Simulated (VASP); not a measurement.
OSZICAR of a VASP run on Cr (bcc, AFM order):

File OSZICAR:
```
       N       E                     dE             d eps       ncg     rms          rms(c)
DAV:   1     0.222722131607E+03    0.22272E+03   -0.13854E+04 12560   0.173E+03
DAV:   2    -0.142968064521E+02   -0.23702E+03   -0.23537E+03 13160   0.486E+02
DAV:   3    -0.222479911470E+02   -0.79512E+01   -0.78700E+01 16592   0.101E+02
DAV:   4    -0.223569953189E+02   -0.10900E+00   -0.10896E+00 14880   0.121E+01
DAV:   5    -0.223595792400E+02   -0.25839E-02   -0.25839E-02 17584   0.148E+00    0.176E+01
DAV:   6    -0.190259558842E+02    0.33336E+01   -0.20942E+01 13584   0.541E+01    0.420E+00
DAV:   7    -0.190249256357E+02    0.10302E-02   -0.28391E-01 13728   0.750E+00    0.237E+00
DAV:   8    -0.190241942565E+02    0.73138E-03   -0.52188E-02 15912   0.168E+00    0.132E+00
DAV:   9    -0.190311494979E+02   -0.69552E-02   -0.19364E-01 15864   0.285E+00    0.621E-01
DAV:  10    -0.190331663273E+02   -0.20168E-02   -0.52328E-03 15768   0.610E-01    0.541E-01
DAV:  11    -0.190424762313E+02   -0.93099E-02   -0.38558E-01 16512   0.361E+00    0.402E-01
DAV:  12    -0.190427147828E+02   -0.23855E-03   -0.43329E-03 12576   0.695E-01    0.149E-01
DAV:  13    -0.190426325472E+02    0.82236E-04   -0.37062E-03 15664   0.396E-01    0.819E-02
DAV:  14    -0.190426872709E+02   -0.54724E-04   -0.10280E-03 16120   0.209E-01    0.339E-02
DAV:  15    -0.190426966650E+02   -0.93941E-05   -0.26075E-04 16448   0.969E-02    0.703E-03
DAV:  16    -0.190426966676E+02   -0.25475E-08   -0.66772E-06 14640   0.283E-02    0.473E-03
DAV:  17    -0.190426965289E+02    0.13869E-06   -0.16829E-07 13728   0.372E-03    0.369E-03
DAV:  18    -0.190426957666E+02    0.76230E-06   -0.15889E-06 14312   0.649E-03    0.191E-03
DAV:  19    -0.190426958875E+02   -0.12090E-06   -0.80773E-07 11640   0.548E-03    0.917E-04
DAV:  20    -0.190426957904E+02    0.97020E-07   -0.13359E-08  6328   0.112E-03
   1 F= -.19042696E+02 E0= -.19042710E+02  d E =0.435685E-04  mag=    -0.0000
```

Q: Which electronic solver shows in the log?

A: It is blocked Davidson (ALGO = Normal, or the opening steps of other solvers). The INCAR had ALGO = Normal.

Q: How was spin treated?

A: Collinear spin (ISPIN = 2): the summary line carries one mag value, 0.00 μB in the cell.

Q: Can the final energy be trusted as converged?

A: Self-consistency was reached. It stopped with EDIFF = 1E-7, NELM = 100 (PBE GGA, plane waves, VASP's PBE PAW potentials (set 64)).

The compound is Cr in the bcc, AFM order structure. This cell was strained or had an atom moved on purpose.
